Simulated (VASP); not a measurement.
OSZICAR of a VASP run on InTe (space group Fm-3m):

File OSZICAR:
```
       N       E                     dE             d eps       ncg     rms          rms(c)
DAV:   1     0.110158938397E+03    0.11016E+03   -0.74627E+03   928   0.126E+03
DAV:   2     0.533408385490E+00   -0.10963E+03   -0.10703E+03   945   0.305E+02
DAV:   3    -0.745269317093E+01   -0.79861E+01   -0.78160E+01  1188   0.882E+01
DAV:   4    -0.766886785617E+01   -0.21617E+00   -0.21611E+00  1161   0.157E+01
DAV:   5    -0.767608918512E+01   -0.72213E-02   -0.72211E-02  1286   0.242E+00    0.563E+00
DAV:   6    -0.761064927864E+01    0.65440E-01   -0.12943E-01  1254   0.672E+00    0.339E+00
DAV:   7    -0.760297966808E+01    0.76696E-02   -0.42531E-02  1262   0.262E+00    0.742E-01
DAV:   8    -0.760192918301E+01    0.10505E-02   -0.61155E-03  1244   0.130E+00    0.149E-01
DAV:   9    -0.760195131440E+01   -0.22131E-04   -0.37165E-04  1141   0.265E-01    0.640E-02
DAV:  10    -0.760195321946E+01   -0.19051E-05   -0.16864E-05  1369   0.509E-02    0.441E-02
DAV:  11    -0.760195372667E+01   -0.50720E-06   -0.28759E-06   765   0.290E-02
   1 F= -.76019537E+01 E0= -.76020437E+01  d E =-.760195E+01
       N       E                     dE             d eps       ncg     rms          rms(c)
DAV:   1    -0.760545302216E+01   -0.34998E-02   -0.91244E-02  1170   0.608E+00    0.376E-01
DAV:   2    -0.760245782742E+01    0.29952E-02   -0.67700E-03  1140   0.189E+00    0.130E-01
DAV:   3    -0.760197604034E+01    0.48179E-03   -0.15687E-03  1200   0.801E-01    0.543E-02
DAV:   4    -0.760196412520E+01    0.11915E-04   -0.47208E-05   985   0.630E-02    0.347E-02
DAV:   5    -0.760195922208E+01    0.49031E-05   -0.35989E-06  1113   0.244E-02    0.202E-02
DAV:   6    -0.760195806727E+01    0.11548E-05   -0.17407E-06   768   0.170E-02    0.381E-03
DAV:   7    -0.760195807906E+01   -0.11790E-07   -0.44641E-07   515   0.126E-02
   2 F= -.76019581E+01 E0= -.76020615E+01  d E =-.435239E-05
       N       E                     dE             d eps       ncg     rms          rms(c)
DAV:   1    -0.760303539832E+01   -0.10773E-02   -0.27259E-02  1170   0.336E+00    0.202E-01
DAV:   2    -0.760215394300E+01    0.88146E-03   -0.19707E-03  1125   0.101E+00    0.717E-02
DAV:   3    -0.760200977502E+01    0.14417E-03   -0.47473E-04  1200   0.440E-01    0.282E-02
DAV:   4    -0.760200633588E+01    0.34391E-05   -0.14013E-05   965   0.352E-02    0.182E-02
DAV:   5    -0.760200482607E+01    0.15098E-05   -0.70073E-07   520   0.128E-02    0.882E-03
DAV:   6    -0.760200448941E+01    0.33665E-06   -0.11300E-06   533   0.125E-02
   3 F= -.76020045E+01 E0= -.76021009E+01  d E =-.507627E-04
```

Problem. Which electronic solver shows in the log?

Solution. It is blocked Davidson (ALGO = Normal, or the opening steps of other solvers). The INCAR had ALGO = Normal.

Problem. Can the final energy be trusted as converged?

Solution. Self-consistency was reached. It stopped with EDIFF = 1E-6, NELM = 100, NSW = 60 and EDIFFG = -0.01 after 3 ionic steps (LDA (Ceperley-Alder, Perdew-Zunger), plane waves, VASP's LDA PAW potentials (set 64)).

The structure comes from a measured InTe entry (Fm-3m) of the Crystallography Open Database, whose conditions weren't checked. This run relaxes it. Symmetry was kept, so distortions that lower it aren't found. The start is the result of an earlier pass. The electron count is odd and the run is not spin-polarised, which forces a metal.
